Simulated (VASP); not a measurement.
Given:

```yaml
crystal:
  lattice:
    - [4.53948, 0.00000, 0.00000]
    - [-2.26974, 3.93131, 0.00000]
    - [0.00000, 0.00000, 4.70888]
  atoms:
    - { symbol: Sr, position: [0.00000, 0.00000, 0.00000] }
    - { symbol: Al, position: [0.33333, 0.66667, 0.53933] }
    - { symbol: Al, position: [0.66667, 0.33333, 0.46067] }
    - { symbol: H, position: [0.33333, 0.66667, 0.90299] }
    - { symbol: H, position: [0.66667, 0.33333, 0.09701] }
```

These are PBE GGA, VASP's PBE PAW potentials (set 64) (plane waves; VASP) values and carry that method's errors. Run with 400 eV cut-off, 6×6×5 Γ-centred mesh, first-order Methfessel-Paxton smearing of 0.10 eV, potentials Sr_sv Al H.

Which forces act on the atoms, in eV/Å?

```csv
atom,Fx,Fy,Fz
Sr1,0.000,0.000,0.000
Al2,0.000,0.000,-0.059
Al3,0.000,0.000,0.059
H4,0.000,0.000,0.046
H5,0.000,0.000,-0.046
```

Give the stress tensor in GPa (positive for a compressed cell).

```
-0.35   0.00   0.00
 0.00  -0.35   0.00
 0.00   0.00   0.04
```
The pressure is its mean diagonal, -0.22 GPa.

The structure comes from a computed database's Al2SrH2 entry (P-3m1); how it stands against other phases isn't given here. The cell was not relaxed at this level.
